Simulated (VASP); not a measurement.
# Na2IF (C222_1) in VASP: single point with PBE+D4

Aim: the single point of Na2IF with PBE+D4.

All numbers are computed with VASP 6.6.1; they aren't measurements. Logs are shortened: lines on timing, memory, paths and dates and some standing lists are left out, and cuts for length are marked.

## (1) The cell of the first run

The structure is orthorhombic, space group C222_1 (No. 20). The conventional cell has a = 5.947 Å, b = 15.713 Å, c = 5.947 Å, α = 90.00°, β = 90.00°, γ = 90.00°. Na (site symmetry 2) has 4 I at 2.97 Å within 3.9 Å. Na (site symmetry 2) has 1 F at 2.08 Å within 2.8 Å. I (site symmetry 2) has 4 Na at 2.97 Å within 3.9 Å. F (site symmetry 2) has 1 Na at 2.08 Å within 2.8 Å.

## (2) Single point, PBE+D4 (mode frozen in, largest shift 0.45 Å)

INCAR

```
SYSTEM = Na2IF
PREC = Accurate
ENCUT = 520
EDIFF = 1E-7
ISMEAR = 0
SIGMA = 0.02
LREAL = .FALSE.
LASPH = .TRUE.
NELM = 80
ALGO = Normal
ISIF = 2
LWAVE = .FALSE.
LCHARG = .FALSE.
GGA = PE
IVDW = 13
NBANDS = 38
```

KPOINTS

```
Automatic mesh
0
G
  4 4 4
  0 0 0
```

POSCAR

```
Na2IF
1.0
    4.2048226031      4.2048226031      0.0000000000
   -4.2048226031      4.2048226031      0.0000000000
   -2.1024113015      2.1024113015      7.8564113832
Na I F
4 2 2
Direct
    0.2500000000      0.5006986549      0.4986026902
    0.7500000000     -0.0006986549      0.5013973098
    0.5000000000      0.9256671025      0.0000000000
    0.0000000000      0.5743328975      0.0000000000
    0.2500000000      1.0001127275      0.4997745450
    0.7500000000      0.4998872725      0.5002254550
    0.0000000000      0.9243254516      0.0000000000
    0.5000000000      0.5756745484      0.0000000000
```

Potentials or basis: VASP PAW PBE potentials, release 64 (Na_pv, I, F).

Run with:

```
cat potpaw_PBE.64/Na_pv/POTCAR potpaw_PBE.64/I/POTCAR potpaw_PBE.64/F/POTCAR > POTCAR
mpirun -np 1 vasp_std > vasp.out
```

OUTCAR:

```text
SYSTEM = Na2IF
   PREC = Accurate
   ENCUT = 520
   EDIFF = 1E-7
   ISMEAR = 0
   LREAL = .FALSE.
   LASPH = .TRUE.
   NELM = 80
   ISIF = 2
   GGA = PE
   IVDW = 13

 ion  position               nearest neighbor table
   1  0.250  0.501  0.499-   5 2.97   5 2.97   6 2.97   6 2.97
   2  0.750  0.999  0.501-   6 2.97   6 2.97   5 2.97   5 2.97
   3  0.500  0.926  0.000-   8 2.08
   4  0.000  0.574  0.000-   7 2.08
   5  0.250  0.000  0.500-   1 2.97   1 2.97   2 2.97   2 2.97
   6  0.750  0.500  0.500-   2 2.97   2 2.97   1 2.97   1 2.97
   7  0.000  0.924  0.000-   4 2.08
   8  0.500  0.576  0.000-   3 2.08

  LATTYP: Found a base centered orthorhombic cell.
 ALAT       =     5.9465171527
 B/A-ratio  =     2.6423572594
 C/A-ratio  =     1.0000000000

  Lattice vectors:

 A1 = (  -2.1024113016,   2.1024113016,  -7.8564113832)
 A2 = (  -2.1024113015,   2.1024113015,   7.8564113832)
 A3 = (   4.2048226031,   4.2048226031,   0.0000000000)

Analysis of symmetry for initial positions (statically):
=====================================================================
 Subroutine PRICEL returns:
 Original cell was already a primitive cell.

 Routine SETGRP: Setting up the symmetry group for a
 base centered orthorhombic supercell.

 Subroutine GETGRP returns: Found  4 space group operations
 (whereof  2 operations were pure point group operations)
 out of a pool of  8 trial point group operations.

The static configuration has the point symmetry C_2 .
 The point group associated with its full space group is D_2 .

Analysis of symmetry for dynamics (positions and initial velocities):
=====================================================================
 Subroutine PRICEL returns:
 Original cell was already a primitive cell.

 Routine SETGRP: Setting up the symmetry group for a
 base centered orthorhombic supercell.

 Subroutine GETGRP returns: Found  4 space group operations
 (whereof  2 operations were pure point group operations)
 out of a pool of  8 trial point group operations.

The dynamic configuration has the point symmetry C_2 .
 The point group associated with its full space group is D_2 .

 Subroutine INISYM returns: Found  4 space group operations
 (whereof  2 operations are pure point group operations),
 and found     1 'primitive' translations

----------------------------------------------------------------------------------------

                                     Primitive cell

  volume of cell :     277.8111

  direct lattice vectors                    reciprocal lattice vectors
     4.204822603  4.204822603  0.000000000     0.118911081  0.118911081  0.000000000
    -4.204822603  4.204822603  0.000000000    -0.118911081  0.118911081 -0.063642289
    -2.102411302  2.102411302  7.856411383     0.000000000  0.000000000  0.127284577

  length of vectors
     5.946517153  5.946517153  8.400206330     0.168165663  0.179805537  0.127284577

  position of ions in fractional coordinates (direct lattice)
     0.250000000  0.500698655  0.498602690
     0.750000000  0.999301345  0.501397310
     0.500000000  0.925667103  0.000000000
     0.000000000  0.574332897  0.000000000
     0.250000000  0.000112728  0.499774545
     0.750000000  0.499887272  0.500225455
     0.000000000  0.924325452  0.000000000
     0.500000000  0.575674548  0.000000000

  ion indices of the primitive-cell ions
   primitive index   ion index
                 1           1
                 2           2
                 3           3
                 4           4
                 5           5
                 6           6
                 7           7
                 8           8

----------------------------------------------------------------------------------------

 KPOINTS: Automatic mesh

Automatic generation of k-mesh.
 Grid dimensions read from file:
 generate k-points for:    4    4    4

 Generating k-lattice:

  Cartesian coordinates                     Fractional coordinates (reciprocal lattice)
     0.029727770  0.029727770  0.000000000     0.250000000  0.000000000  0.000000000
    -0.029727770  0.029727770 -0.015910572     0.000000000  0.250000000  0.000000000
     0.000000000  0.000000000  0.031821144     0.000000000  0.000000000  0.250000000

  Length of vectors
     0.042041416  0.044951384  0.031821144

  Shift w.r.t. Gamma in fractional coordinates (k-lattice)
     0.000000000  0.000000000  0.000000000

 Subroutine IBZKPT returns following result:
 ===========================================

 Found     21 irreducible k-points:

 Following reciprocal coordinates:
            Coordinates               Weight
  0.000000  0.000000  0.000000      1.000000
  0.250000  0.000000  0.000000      2.000000
  0.500000  0.000000  0.000000      1.000000
  0.000000  0.250000  0.000000      4.000000
  0.250000  0.250000  0.000000      8.000000
  0.500000  0.250000  0.000000      4.000000
[... 13 lines left out ...]
  0.250000  0.000000  0.500000      2.000000
  0.500000  0.000000  0.500000      1.000000
   k-points           NKPTS =     21   k-points in BZ     NKDIM =     21   number of bands    NBANDS=     38
   number of dos      NEDOS =    301   number of ions     NIONS =      8
   total plane-waves  NPLWV = 147456
   dimension x,y,z NGX =    48 NGY =   48 NGZ =   64
   dimension x,y,z NGXF=    96 NGYF=   96 NGZF=  128
   ions per type =               4   2   2
   NGX,Y,Z   is equivalent  to a cutoff of  13.42, 13.42, 12.67 a.u.
   NGXF,Y,Z  is equivalent  to a cutoff of  26.84, 26.84, 25.33 a.u.
 SYSTEM =  Na2IF
   PREC   = accura    normal or accurate (medium, high low for compatibility)
   ISTART =      0    job   : 0-new  1-cont  2-samecut
   ICHARG =      2    charge: 1-file 2-atom 10-const
   ISPIN  =      1    spin polarized calculation?
   LNONCOLLINEAR =      F non collinear calculations
   LSORBIT =      F    spin-orbit coupling
   LASPH  =      T    aspherical Exc in radial PAW
   ENCUT  =  520.0 eV  38.22 Ry    6.18 a.u.  11.06 11.06 15.62*2*pi/ulx,y,z
   NELM   =     80;   NELMIN=  2; NELMDL= -5     # of ELM steps
   EDIFF  = 0.1E-06   stopping-criterion for ELM
   LREAL  =      F    real-space projection
   EDIFFG = 0.1E-05   stopping-criterion for IOM
   NSW    =      0    number of steps for IOM
   IBRION =     -1    ionic relax: 0-MD 1-quasi-New 2-CG
   NFREE  =      0    steps in history (QN), initial steepest desc. (CG)
   ISIF   =      2    stress and relaxation
   ISYM   =      2    0-nonsym 1-usesym 2-fastsym
   POTIM  = 0.5000    time-step for ionic-motion
   TEBEG  =    0.0;   TEEND  =   0.0 temperature during run
   PSTRESS=    0.0 pullay stress
   NELECT =      56.0000    total number of electrons
   NUPDOWN=      -1.0000    fix difference up-down
   EMIN   =  10.00;   EMAX   =-10.00  energy-range for DOS
   EFERMI =   0.00;   METHOD = LEGACY
   ISMEAR =     0;   SIGMA  =   0.02  broadening in eV -4-tet -1-fermi 0-gaus
   EFERMI_NEDOS =   21; number of points for ismear=-14 and -15
   IALGO  =     38    algorithm
   IMIX   =      4    mixing-type and parameters
     AMIX     =   0.40;   BMIX     =  1.00
     AMIX_MAG =   1.60;   BMIX_MAG =  1.00
  volume/ion in A,a.u.               =      34.73       234.35
  Fermi-wavevector in a.u.,A,eV,Ry     =   0.959889  1.813927 12.536228  0.921387
  Thomas-Fermi vector in A             =   2.089125
   LORBIT       =      0    0 simple, 1 ext, 2 COOP (PROOUT), +10 PAW based schemes
   GGA     = PE    functional components
   LHFCALC =     F    Hartree Fock is set to
   AEXX    =    0.0000 exact exchange contribution
   IVDW    =    13    specifies the selected vdW correction
   LEPSILON=     F    determine dielectric tensor
   LRPA    =     F    only Hartree local field effects (RPA)
 non-spin polarized calculation
 Gauss-broadening in eV      SIGMA  =   0.02
  energy-cutoff  :      520.00
  volume of cell :      277.81
 maximum number of plane-waves:      7500
 NGX is ok and might be reduce to    48
   NGX = 23   NGY = 23   NGZ = 31

 number of electron      55.9999983 magnetization

 Free energy of the ion-electron system (eV)
  ---------------------------------------------------
  ext. energy  EPLUGINS =         0.00000000
  ---------------------------------------------------
  free energy    TOTEN  =       -24.61717389 eV

  energy without entropy =      -24.61717389  energy(sigma->0) =      -24.61717389

 E-fermi :  -1.5137     XC(G=0):  -6.3239

 val. band max:       -1.6690889817   @ k =   0.5000   0.5000   0.0000
 cond. band min:       1.6550491361   @ k =   0.0000   0.0000   0.0000
 fundamental gap:      3.3241381177
 Fermi energy:        -1.5136581402

 k-point     1 :       0.0000    0.0000    0.0000
  band No.  band energies     occupation
      1     -24.1881      2.00000
      2     -24.1871      2.00000
      3     -24.1478      2.00000
      4     -24.1478      2.00000
      5     -24.1414      2.00000
      6     -24.1414      2.00000
[... 30 lines left out ...]
     37       6.5534      0.00000
     38       6.5578      0.00000

 k-point     2 :       0.2500    0.0000    0.0000
  band No.  band energies     occupation
      1     -24.1880      2.00000
      2     -24.1872      2.00000
      3     -24.1472      2.00000
      4     -24.1469      2.00000
      5     -24.1427      2.00000
      6     -24.1423      2.00000
[... 30 lines left out ...]
     37       6.8511      0.00000
     38       7.1050      0.00000

 k-point     3 :       0.5000    0.0000    0.0000
  band No.  band energies     occupation
      1     -24.1876      2.00000
      2     -24.1876      2.00000
      3     -24.1454      2.00000
      4     -24.1454      2.00000
      5     -24.1445      2.00000
      6     -24.1445      2.00000
[... 30 lines left out ...]
     37       6.9209      0.00000
[... 658 lines left out ...]
 k-point    20 :       0.2500    0.0000    0.5000
  band No.  band energies     occupation
      1     -24.1880      2.00000
      2     -24.1872      2.00000
      3     -24.1472      2.00000
      4     -24.1469      2.00000
      5     -24.1427      2.00000
      6     -24.1423      2.00000
[... 30 lines left out ...]
     37       6.2605      0.00000
     38       6.5575      0.00000

 k-point    21 :       0.5000    0.0000    0.5000
  band No.  band energies     occupation
      1     -24.1876      2.00000
      2     -24.1876      2.00000
      3     -24.1454      2.00000
      4     -24.1454      2.00000
      5     -24.1445      2.00000
      6     -24.1445      2.00000
[... 30 lines left out ...]
     37       6.4257      0.00000
     38       6.4257      0.00000

------------------------ aborting loop because EDIFF is reached ----------------------------------------

  DFT-D4 for vdW energy calculation

  Edisp (eV):   -0.87920

  FORCE on cell =-STRESS in cart. coord.  units (eV):
  Direction    XX          YY          ZZ          XY          YZ          ZX
  --------------------------------------------------------------------------------------
  -------------------------------------------------------------------------------------
  Total       9.76469     9.76469     3.50405    -1.81965    -0.00000     0.00000
  in kB      56.31439    56.31439    20.20838   -10.49420    -0.00000     0.00000
  external pressure =       44.28 kB  Pullay stress =        0.00 kB

 VOLUME and BASIS-vectors are now :
 -----------------------------------------------------------------------------
  energy-cutoff  :      520.00
  volume of cell :      277.81
      direct lattice vectors                 reciprocal lattice vectors
     4.204822603  4.204822603  0.000000000     0.118911081  0.118911081  0.000000000
    -4.204822603  4.204822603  0.000000000    -0.118911081  0.118911081 -0.063642289
    -2.102411302  2.102411302  7.856411383     0.000000000  0.000000000  0.127284577

 POSITION                                       TOTAL-FORCE (eV/Angst)
 -----------------------------------------------------------------------------------
     -2.10241      4.20482      3.91723         0.000000     -0.000000      0.424941
     -2.10241      8.40965      3.93918        -0.000000      0.000000     -0.424941
     -1.78985      5.99468      0.00000        -0.174894      0.174894      0.000000
     -2.41497      2.41497      0.00000         0.174894     -0.174894      0.000000
      0.00000      2.10241      3.92643        -0.000000      0.000000     -0.017980
      0.00000      6.30723      3.92998         0.000000     -0.000000      0.017980
     -3.88662      3.88662      0.00000        -0.176726      0.176726      0.000000
     -0.31820      4.52302      0.00000         0.176726     -0.176726      0.000000
 -----------------------------------------------------------------------------------
    total drift:                               -0.000000     -0.000000     -0.000000

  FREE ENERGIE OF THE ION-ELECTRON SYSTEM (eV)
  ---------------------------------------------------
  free  energy   TOTEN  =       -25.4963695550 eV

  energy  without entropy=      -25.4963695550  energy(sigma->0) =      -25.49636956
```

Run time: 4 min. Hardware: 1 thread of Intel Xeon Platinum 8488C (Sapphire Rapids), shared host; peak memory 0.48 GiB.

Results:

* Free energy: -25.4964 eV
* Pressure: 4.4 GPa
* Largest force: 0.425 eV/Å
* Band gap on the k mesh: 3.32 eV, indirect (least direct gap 3.45 eV)
* Dispersion energy per atom: -0.110 eV

Forces on the atoms (eV/Å):
```
Na   0.000  0.000  0.425
Na   0.000  0.000 -0.425
Na  -0.175  0.175  0.000
Na   0.175 -0.175  0.000
I    0.000  0.000 -0.018
I    0.000  0.000  0.018
F   -0.177  0.177  0.000
F    0.177 -0.177  0.000
```

Stress tensor (GPa, compression positive):
```
 5.63 -1.05  0.00
-1.05  5.63  0.00
 0.00  0.00  2.02
```

Caveat: the cell differs from its parent crystal (mode frozen in, largest shift 0.45 Å); spin-orbit coupling is left out, which moves the levels of the heavy elements. A k mesh can miss the band edges.
